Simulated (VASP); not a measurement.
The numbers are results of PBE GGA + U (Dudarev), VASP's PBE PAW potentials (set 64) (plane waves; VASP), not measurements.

Input for VASP

**INCAR**
```
SIGMA  =  0.01   ! width (eV)
PREC  =  Accurate
ISMEAR  =  0
EDIFF  =  1E-6   ! SCF stop (eV)
LDAUL  =  2 -1
GGA  =  PE   ! PBE
ENCUT  =  400   ! plane-wave cut-off (eV)
LASPH  =  T   ! aspherical one-centre terms
ALGO  =  Normal   ! blocked Davidson
LCHARG  =  F
LWAVE  =  F
LDAUJ  =  0 0
LREAL  =  F   ! projection in real space or not
LDAUTYPE  =  2
SYSTEM  =  HfO2
LMAXMIX  =  6   ! l cut-off of mixed one-centre charges
LDAUU  =  4.0 0
ISIF  =  2   ! forces and stress, cell fixed
NELM  =  100   ! most electronic steps
LDAU  =  T
```

**KPOINTS**
```
Automatic mesh
0
Gamma
12 12 12
0 0 0
```

### POSCAR
```
HfO2
3.4967170
  0.0000000000   0.7071066947   0.7071066947
  0.7071066947   0.0000000000   0.7071066947
  0.7071066947   0.7071066947   0.0000000000
Hf O
1 2
Cartesian
  0.0000000000   0.0000000000   0.0000000000
  1.0606600420   1.0606600420   1.0606600420
  0.3535533473   0.3535533473   0.3535533473
```

POTCAR, in this order: Hf_pv O (PBE.64 set). Program: vasp_std.

Output of the run:

### OUTCAR
```
 ion  position               nearest neighbor table
   1  0.000  0.000  0.000-   2 2.14   2 2.14   2 2.14   3 2.14   3 2.14   3 2.14   3 2.14   2 2.14
  LATTYP: Found a face centered cubic cell.
 ALAT       =     4.9451040000
 Subroutine PRICEL returns:
 Original cell was already a primitive cell.
 Subroutine GETGRP returns: Found 48 space group operations
The static configuration has the point symmetry O_h .
The dynamic configuration has the point symmetry O_h .
 Subroutine INISYM returns: Found 48 space group operations
 Subroutine IBZKPT returns following result:
 Found     72 irreducible k-points:

 Following reciprocal coordinates:
            Coordinates               Weight
  0.000000  0.000000  0.000000      1.000000
  0.083333  0.000000  0.000000      8.000000
  0.166667  0.000000  0.000000      8.000000
  0.250000  0.000000  0.000000      8.000000
  0.333333  0.000000  0.000000      8.000000
  0.416667  0.000000  0.000000      8.000000
  0.500000  0.000000  0.000000      4.000000
  0.083333  0.083333  0.000000      6.000000
  0.166667  0.083333  0.000000     24.000000
  0.250000  0.083333  0.000000     24.000000
...
```

OSZICAR:
```
       N       E                     dE             d eps       ncg     rms          rms(c)
DAV:   1     0.845122676699E+02    0.84512E+02   -0.11374E+04  2176   0.119E+03
DAV:   2    -0.312357383836E+02   -0.11575E+03   -0.11307E+03  2769   0.292E+02
DAV:   3    -0.338825608982E+02   -0.26468E+01   -0.26456E+01  2853   0.448E+01
DAV:   4    -0.338942573796E+02   -0.11696E-01   -0.11696E-01  2678   0.321E+00
DAV:   5    -0.338943520630E+02   -0.94683E-04   -0.94682E-04  2853   0.253E-01    0.568E+01
DAV:   6    -0.278093235427E+02    0.60850E+01   -0.27711E+01  2419   0.398E+01    0.495E+01
DAV:   7    -0.277245217223E+02    0.84802E-01   -0.84785E-01  2867   0.785E+00    0.325E+01
DAV:   8    -0.277150542930E+02    0.94674E-02   -0.21891E-01  2895   0.478E+00    0.677E+00
DAV:   9    -0.277031648357E+02    0.11889E-01   -0.56041E-02  2790   0.194E+00    0.171E+00
DAV:  10    -0.277031236996E+02    0.41136E-04   -0.48736E-03  2685   0.591E-01    0.230E-01
DAV:  11    -0.277031110326E+02    0.12667E-04   -0.30669E-04  2573   0.155E-01    0.206E-01
DAV:  12    -0.277031163812E+02   -0.53486E-05   -0.43168E-05  2769   0.509E-02    0.758E-02
DAV:  13    -0.277031173383E+02   -0.95717E-06   -0.12733E-06  2180   0.104E-02
   1 F= -.27703117E+02 E0= -.27703117E+02  d E =-.959398-126
```

OUTCAR:
```
------------------------ aborting loop because EDIFF is reached ----------------------------------------
  FORCE on cell =-STRESS in cart. coord.  units (eV):
  Direction    XX          YY          ZZ          XY          YZ          ZX
  --------------------------------------------------------------------------------------
  Total        5.6379470      5.6379470      5.6379470     -0.0000000     -0.0000000      0.0000000
  in kB      298.7894587    298.7894587    298.7894587     -0.0000000     -0.0000000      0.0000000
  external PRESSURE =     298.7894587 kB  Pullay stress =       0.0000000 kB
  volume of cell :       30.23
      direct lattice vectors                 reciprocal lattice vectors
     0.000000000  2.472552000  2.472552000    -0.202220216  0.202220216  0.202220216
     2.472552000  0.000000000  2.472552000     0.202220216 -0.202220216  0.202220216
     2.472552000  2.472552000  0.000000000     0.202220216  0.202220216 -0.202220216
 POSITION                                       TOTAL-FORCE (eV/Angst)
 -----------------------------------------------------------------------------------
      0.00000      0.00000      0.00000        -0.000000     -0.000000      0.000000
      3.70883      3.70883      3.70883         0.000000      0.000000      0.000000
      1.23628      1.23628      1.23628        -0.000000     -0.000000     -0.000000
 -----------------------------------------------------------------------------------
    total drift:                               -0.000000      0.000000      0.000000
  FREE ENERGIE OF THE ION-ELECTRON SYSTEM (eV)
  ---------------------------------------------------
  free  energy   TOTEN  =       -27.7031173383 eV

  energy  without entropy=      -27.7031173383  energy(sigma->0) =      -27.70311734
```
(Selected blocks of OUTCAR.)

At this cut-off the stress carries a Pulay error, which pulls relaxed volumes low.

The structure is cubic fluorite HfO2 (Fm-3m), a high-temperature phase; the ground state at ambient pressure is monoclinic. The cell is a computed database's, scaled to a smaller volume and held fixed, so the large positive pressure comes mainly from compression and not from the Pulay error. The run is one of a series of settings (LDAU = .TRUE., LDAUJ = 0 0, LDAUL = 2 -1, LDAUTYPE = 2, LDAUU = 4.0 0 against the base run), some of them coarse on purpose.
